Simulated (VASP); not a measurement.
Input:

```
CELL_PARAMETERS angstrom
      0.00000     3.23823     3.23823
      3.23823     0.00000     3.23823
      3.23823     3.23823     0.00000
ATOMIC_POSITIONS crystal
  Sn 0.00000 0.00000 0.00000
  Sn 0.25000 0.25000 0.25000
```

The numbers are results of LDA (Ceperley-Alder, Perdew-Zunger), VASP's LDA PAW potentials (set 64) (plane waves; VASP), not measurements. Run without spin–orbit coupling, which would split the threefold level at Γ near the Fermi level, and with 520 eV cut-off, Gaussian smearing of 0.050 eV, potentials Sn_d.

Q: Give the energies of bands 12 to 17 at the high-symmetry points, in eV from the Fermi level.

A: 
| band | Γ | X | U | L | W |
|---|---|---|---|---|---|
| 12 | -0.77 | -7.59 | -7.10 | -6.37 | -7.53 |
| 13 | 0.08 | -2.49 | -3.42 | -1.14 | -3.09 |
| 14 | 0.08 | -2.49 | -2.13 | -1.14 | -3.09 |
| 15 | 0.08 | 0.74 | 1.03 | -0.10 | 3.37 |
| 16 | 2.14 | 0.74 | 3.31 | 3.21 | 3.37 |
| 17 | 2.14 | 7.68 | 5.70 | 3.21 | 3.98 |

It has no gap at this level: it comes out as a metal or semimetal.

The compound is Sn in the diamond structure, grey tin, stable below 13 °C. It was relaxed first.
